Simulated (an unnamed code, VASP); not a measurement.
# Cross-check of ZnF2 (1T-ZnF2, 1 layer) between VASP and the unnamed code, part 2 of 2

Wanted: the spread between two codes on one cell, functional and k mesh. Of the first pair: The structure shown is the start of the unnamed-code relaxation below; VASP solves that cell, so the two are compared at the walk's first step.

VASP 6.6.1 and the unnamed code.

So far: The structure; the unnamed code: relaxation, PBE; VASP: single point, PBE, start cell, pair 1.

**3. VASP: single point, PBE, start cell, pair 1 (continued)**

Level of this step: PBE; plane waves and PAW (F, Zn) (VASP).

Numbers of over 12 decimals in the logs are rounded to 6 here.

Parts of OUTCAR (step 3):

```text
ion  position               nearest neighbor table
   1  0.667  0.333  0.443-   3 1.75   3 1.75   3 1.75
   2  0.333  0.667  0.557-   3 1.75   3 1.75   3 1.75
   3  0.000  0.000  0.500-   2 1.75   2 1.75   2 1.75   1 1.75   1 1.75   1 1.75

  LATTYP: Found a hexagonal cell.
 ALAT       =     2.4388940000
 C/A-ratio  =     7.4110908469

 Subroutine GETGRP returns: Found 12 space group operations
 (whereof 12 operations were pure point group operations)

The static configuration has the point symmetry D_3d.

 Found     19 irreducible k-points:

   k-points           NKPTS =     19   k-points in BZ     NKDIM =     19   number of bands    NBANDS=     19

   dimension x,y,z NGX =    18 NGY =   18 NGZ =  140
   dimension x,y,z NGXF=    36 NGYF=   36 NGZF=  280

   ENCUT  =  520.0 eV  38.22 Ry    6.18 a.u.   4.53  4.53 33.61*2*pi/ulx,y,z

   NELECT =      26.0000    total number of electrons

 k-points in reciprocal lattice and weights: Automatic mesh
   0.00000000  0.00000000  0.00000000       0.007
   0.08333333  0.00000000  0.00000000       0.042
   0.16666667  0.00000000  0.00000000       0.042
   0.25000000  0.00000000  0.00000000       0.042
   0.33333333  0.00000000  0.00000000       0.042
   0.41666667  0.00000000  0.00000000       0.042
   0.50000000  0.00000000  0.00000000       0.021
   0.08333333  0.08333333  0.00000000       0.042
   0.16666667  0.08333333  0.00000000       0.083
[...]
0.33333333  0.25000000  0.00000000       0.083
   0.33333333  0.33333333  0.00000000       0.014

 dipolmoment           0.000000      0.000000     -0.000002 electrons x Angstroem

 average (electrostatic) potential at core
       1 -84.4716       2 -84.4716       3 -41.6265

 E-fermi :  -1.9080

 k-point     1 :       0.0000    0.0000    0.0000
  band No.  band energies     occupation
    ...
      9      -8.1973      2.00000
     10      -8.1973      2.00000
     11      -7.8159      2.00000
     12      -4.8704      2.00000
     13      -4.8704      2.00000
     14       1.0436      0.00000
     15       2.2996      0.00000
     16       2.6351      0.00000
     17       3.5611      0.00000
     18       4.0829      0.00000
    ...

 k-point     2 :       0.0833    0.0000    0.0000
  band No.  band energies     occupation
    ...
      9      -8.4076      2.00000
     10      -7.9719      2.00000
     11      -7.5984      2.00000
     12      -5.1112      2.00000
     13      -4.9057      2.00000
     14       1.4025      0.00000
     15       2.5326      0.00000
     16       2.8778      0.00000
     17       3.7919      0.00000
     18       4.3257      0.00000
    ...

 k-point     3 :       0.1667    0.0000    0.0000
  band No.  band energies     occupation
    ...
      9      -8.5637      2.00000
     10      -7.7086      2.00000
     11      -7.4198      2.00000
     12      -5.5722      2.00000
     13      -4.9725      2.00000
     14       2.3222      0.00000
     15       3.2121      0.00000
     16       3.5920      0.00000
     17       4.4489      0.00000
     18       5.0260      0.00000
    ...

  Total       28.5532679     28.5532635     19.4249952     -0.0000000      0.0000000      0.0000000
  in kB      491.3318200    491.3317451    334.2565996     -0.0000000      0.0000000      0.0000000
  external PRESSURE =     438.9733882 kB  Pullay stress =       0.0000000 kB

  energy-cutoff  :      520.00
  volume of cell :       93.11
      direct lattice vectors                 reciprocal lattice vectors
     2.438894000  0.000000000  0.000000000     0.410021920  0.236726284  0.000000000
    -1.219447000  2.112144000  0.000000000     0.000000000  0.473452568  0.000000000
     0.000000000  0.000000000 18.074865000     0.000000000  0.000000000  0.055325448

 POSITION                                       TOTAL-FORCE (eV/Angst)
 -----------------------------------------------------------------------------------
      1.21945      0.70405      8.00000        -0.000000     -0.000000     -9.412136
     -0.00000      1.40810     10.07486        -0.000000      0.000000      9.412136
      0.00000      0.00000      9.03743         0.000000     -0.000000      0.000000
 -----------------------------------------------------------------------------------
    total drift:                               -0.000000     -0.000000     -0.000542

  FREE ENERGIE OF THE ION-ELECTRON SYSTEM (eV)
  ---------------------------------------------------
  free  energy   TOTEN  =        -5.2815718850 eV

  energy  without entropy=       -5.2815718850  energy(sigma->0) =       -5.28157189

 vacuum level on the upper side and lower side of the slab         2.610         2.610

 total charge
# of ion       s       p       d       tot
------------------------------------------
    1        1.758   4.516   0.000   6.274
    2        1.758   4.516   0.000   6.274
    3        0.583   0.961  10.425  11.969
--------------------------------------------------
tot          4.099   9.994  10.425  24.518

[... 3 further parts left out ...]
```

The gap is read on the k-mesh alone, so it is an upper bound where the band edges lie off the mesh.

**4. Side by side**

Known differences besides the potentials themselves: the cutoff is 420 eV in the unnamed code and 520 eV in VASP. Total energies have different zeros and are not compared.

Forces (eV/Å; atoms numbered as in POSCAR):

```tsv
atom	unnamed code x, y, z	VASP x, y, z
F1	0.000, 0.000, -8.919	0.000, 0.000, -9.412
F2	0.000, 0.000, 8.919	0.000, 0.000, 9.412
Zn3	0.000, 0.000, 0.000	0.000, 0.000, 0.000
```

The forces differ by 232 meV/Å r.m.s., which is 5.2 % of the r.m.s. force of 4.437 eV/Å (both taken over all components). Where the cell holds vacuum, a pressure given here is an average over it and none of the material.

**5. The unnamed code: relaxation, PBE**

This run makes the geometry at which the two programs are then compared.

The structure compared here is the end of the unnamed-code relaxation.

This is the run of step 2 again, met here at its other cell.

**6. VASP: single point, PBE, cell relaxed in part, pair 2**

The same cell, functional, mesh and smearing now go to VASP, with its own data sets.

INCAR

```
SYSTEM = ZnF2
PREC = Accurate
ENCUT = 600
EDIFF = 1E-06
NELM = 120
ISMEAR = -1
SIGMA = 0.05
LREAL = .FALSE.
ALGO = Normal
GGA = PE
NBANDS = 19
LORBIT = 11
LWAVE = .FALSE.
LCHARG = .FALSE.
ISIF = 2
LDIPOL = .TRUE.
IDIPOL = 3
DIPOL = 0.5 0.5 0.5
LVHAR = .TRUE.
LASPH = .TRUE.
GGA_COMPAT = .FALSE.
EFERMI = MIDGAP
NELMDL = -8
```

POSCAR

```
ZnF2
1.0
    3.1760774580      0.0000000000      0.0000000000
   -1.5880387290      2.7505637630      0.0000000000
    0.0000000000      0.0000000000     18.0748651544
F Zn
2 1
Direct
    0.6666666667      0.3333333333      0.4458600536
    0.3333333333      0.6666666667      0.5541400348
    0.0000000000      0.0000000000      0.4999999116
```

KPOINTS

```
Automatic mesh
0
Gamma
12 12 1
0 0 0
```

Potentials, in the order of the species: F and Zn (PBE family, release 64).

The run is started by

```console
> mpirun -np 1 vasp_std
```

Output:

```text
[... set-up lines as in an earlier step ...]
 entering main loop
       N       E                     dE             d eps       ncg     rms          rms(c)
DAV:   1     0.244981278400E+03    0.24498E+03   -0.12325E+04   722   0.131E+03
DAV:   2     0.154528421350E+02   -0.22953E+03   -0.22171E+03   976   0.306E+02
DAV:   3    -0.124625400096E+02   -0.27915E+02   -0.27804E+02   863   0.127E+02
DAV:   4    -0.129060284664E+02   -0.44349E+00   -0.44320E+00   864   0.184E+01
[...]
DAV:  18    -0.114125416585E+02   -0.28133E-04   -0.22243E-05   866   0.140E-01    0.554E-03
DAV:  19    -0.114125621597E+02   -0.20501E-04   -0.10725E-05   834   0.563E-02    0.149E-03
DAV:  20    -0.114125624253E+02   -0.26555E-06   -0.19625E-06   745   0.203E-02
   1 F= -.11412562E+02 E0= -.11412562E+02  d E =-.113651E-20
```

Parts of OUTCAR (step 6):

```text
  Total        0.1334206      0.1334206     -0.0178287     -0.0000000      0.0000000      0.0000000
  in kB        1.3537725      1.3537725     -0.1809015     -0.0000000      0.0000000      0.0000000
  external PRESSURE =       0.8422145 kB  Pullay stress =       0.0000000 kB

 POSITION                                       TOTAL-FORCE (eV/Angst)
 -----------------------------------------------------------------------------------
      1.58804      0.91685      8.05886         0.000000     -0.000000     -0.049651
     -0.00000      1.83371     10.01601        -0.000000      0.000000      0.049651
      0.00000      0.00000      9.03743         0.000000      0.000000      0.000000
 -----------------------------------------------------------------------------------
    total drift:                                0.000000     -0.000000     -0.002904

  FREE ENERGIE OF THE ION-ELECTRON SYSTEM (eV)
  ---------------------------------------------------
  free  energy   TOTEN  =       -11.4125624253 eV

  energy  without entropy=      -11.4125624253  energy(sigma->0) =      -11.41256243

[... 1 part as in an earlier step ...]

[... 2 further parts left out ...]
[key lines of the parts left out:]
E-fermi :  -5.1676
```

**7. Side by side**

What differs besides the data sets and the points named for the pairs above, as far as they apply: the cutoff is 420 eV in the unnamed code and 600 eV in VASP; the unnamed code's pressure holds a Pulay correction, VASP's none. Total energies have different zeros and are not compared.

Both answers:

```tsv
quantity	unnamed code	VASP	difference
pressure (GPa)	0.00	0.08	-0.08
gap on the k mesh (eV)	4.542	4.481	+0.061
```

Forces (eV/Å; atoms numbered as in POSCAR):

```tsv
atom	unnamed code x, y, z	VASP x, y, z
F1	0.000, 0.000, 0.000	0.000, 0.000, -0.050
F2	0.000, 0.000, 0.000	0.000, 0.000, 0.050
Zn3	0.000, 0.000, 0.000	0.000, 0.000, 0.000
```

The forces differ by 23 meV/Å r.m.s., where the r.m.s. force is 0.000 eV/Å in the unnamed code and 0.023 eV/Å in VASP: the atoms lie near their places of rest in the unnamed code, so a percentage would say little (all taken over all components). A gap on the mesh is an upper bound, since the band edges may lie between its points. Where the cell holds vacuum, a pressure given here is an average over it and none of the material.

**8. Summary of results**

```json
{
 "r.m.s. force difference (single point, PBE, start cell, pair 1)": "5.2 % of the r.m.s. force",
 "r.m.s. force difference (single point, PBE, cell relaxed in part, pair 2)": "23 meV/Å",
 "difference in gap on the k mesh (single point, PBE, cell relaxed in part, pair 2)": "0.061 eV"
}
```

What this shows: The r.m.s. force difference is 23 meV/Å (single point, PBE, cell relaxed in part, pair 2), beyond the 12 meV/Å picked in this series as the mark of a large difference. What causes the difference of the single point, PBE, start cell, pair 1 pair stays open here. What causes the difference of the single point, PBE, cell relaxed in part, pair 2 pair stays open here. How closely two codes agree says nothing of how well the functional describes the real material.

[Lines on the potential files, build, host, timing and source positions are cut from VASP's logs without a mark.]

[Logs are printed without paths, hosts, clocks, repeated set-up lines and the standing remarks that a program may print on its own settings, such as how far it seeks lower states.]

[Hosts, paths, dates, database ids (printed as entryN), source tags and the programs' standing remarks are cut or masked in the printed files.]

[VASP runs that did not converge can be left out without a line of their own.]
